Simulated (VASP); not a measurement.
Method: PBE GGA, VASP's PBE PAW potentials (set 64) (plane waves; VASP 6.6.1).

The input files of a VASP run:

KPOINTS:
```
kpoints
0
M
9 9 9
```

**POSCAR**
```
Yb
1.0
  0.0000000000   2.7040520000   2.8140830000
  2.8162870000   0.0000000000   2.8140830000
  2.8162870000   2.7040520000   0.0000000000
Yb
1
direct
  0.0000000000   0.0000000000   0.0000000000
```

**INCAR**
```
! general
SYSTEM  = Yb
PREC    = Accurate
ENCUT   = 400   ! plane-wave cut-off (eV)
LREAL   = .FALSE.
LASPH   = .TRUE.   ! aspherical one-centre terms

! electronic loop
EDIFF   = 1E-6
NELM    = 100   ! most electronic steps
ALGO    = Normal   ! blocked Davidson
LMAXMIX = 6   ! l cut-off of mixed one-centre charges

! smearing
ISMEAR  = 1
SIGMA   = 0.1   ! width (eV)

! functional
GGA     = PE   ! PBE

! ions
ISIF    = 2   ! forces and stress, cell fixed

! output
LWAVE   = .FALSE.
LCHARG  = .FALSE.
```

POTCAR, in this order: Yb_2 (PBE.64 set). Program: vasp_std.

The resulting files:

### OSZICAR
```
       N       E                     dE             d eps       ncg     rms          rms(c)
DAV:   1     0.191967088144E+01    0.19197E+01   -0.38952E+03  2088   0.706E+02
DAV:   2    -0.141332610817E+01   -0.33330E+01   -0.33056E+01  2384   0.428E+01
DAV:   3    -0.144005001398E+01   -0.26724E-01   -0.26695E-01  3008   0.436E+00
DAV:   4    -0.144011271590E+01   -0.62702E-04   -0.62697E-04  2680   0.152E-01
DAV:   5    -0.144011285445E+01   -0.13855E-06   -0.13858E-06  2856   0.571E-03    0.711E+00
DAV:   6    -0.144846158017E+01   -0.83487E-02   -0.12419E-03  2536   0.323E-01    0.427E+00
DAV:   7    -0.145335947184E+01   -0.48979E-02   -0.27093E-03  2528   0.505E-01    0.534E-02
DAV:   8    -0.145338495359E+01   -0.25482E-04   -0.65914E-05  2328   0.779E-02    0.126E-02
DAV:   9    -0.145338891313E+01   -0.39595E-05   -0.64854E-06  2976   0.256E-02    0.359E-03
DAV:  10    -0.145338782979E+01    0.10833E-05   -0.26761E-06  2280   0.129E-02    0.319E-03
DAV:  11    -0.145338788559E+01   -0.55801E-07   -0.75475E-08  1048   0.249E-03
   1 F= -.14533879E+01 E0= -.14536994E+01  d E =0.934564E-03
```

OUTCAR:
```
------------------------ aborting loop because EDIFF is reached ----------------------------------------
  FORCE on cell =-STRESS in cart. coord.  units (eV):
  Direction    XX          YY          ZZ          XY          YZ          ZX
  --------------------------------------------------------------------------------------
  Total       -0.2848764     -0.2049418     -0.2834656      0.0000000     -0.0000000      0.0000000
  in kB      -10.6489846     -7.6609455    -10.5962479      0.0000000     -0.0000000      0.0000000
  external PRESSURE =      -9.6353926 kB  Pullay stress =       0.0000000 kB
  volume of cell :       42.86
      direct lattice vectors                 reciprocal lattice vectors
     0.000000000  2.704052000  2.814083000    -0.177538724  0.184907687  0.177677773
     2.816287000  0.000000000  2.814083000     0.177538724 -0.184907687  0.177677773
     2.816287000  2.704052000  0.000000000     0.177538724  0.184907687 -0.177677773
 POSITION                                       TOTAL-FORCE (eV/Angst)
 -----------------------------------------------------------------------------------
      0.00000      0.00000      0.00000         0.000000      0.000000      0.000000
 -----------------------------------------------------------------------------------
    total drift:                               -0.000000     -0.000000     -0.000000
  FREE ENERGIE OF THE ION-ELECTRON SYSTEM (eV)
  ---------------------------------------------------
  free  energy   TOTEN  =        -1.4533878856 eV

  energy  without entropy=       -1.4543224499  energy(sigma->0) =       -1.45369941
```
(Selected blocks of OUTCAR.)

The 4f electrons are frozen in the core of the lanthanide potential, so the filled 4f levels of divalent Yb are missing from the bands.

The crystal is fcc Yb with its cell strained to a face-centred orthorhombic one. The cell was not relaxed at this level. The run is one of a series of settings (KPOINTS 9×9×9 Monkhorst-Pack mesh against the base run), some of them coarse on purpose.
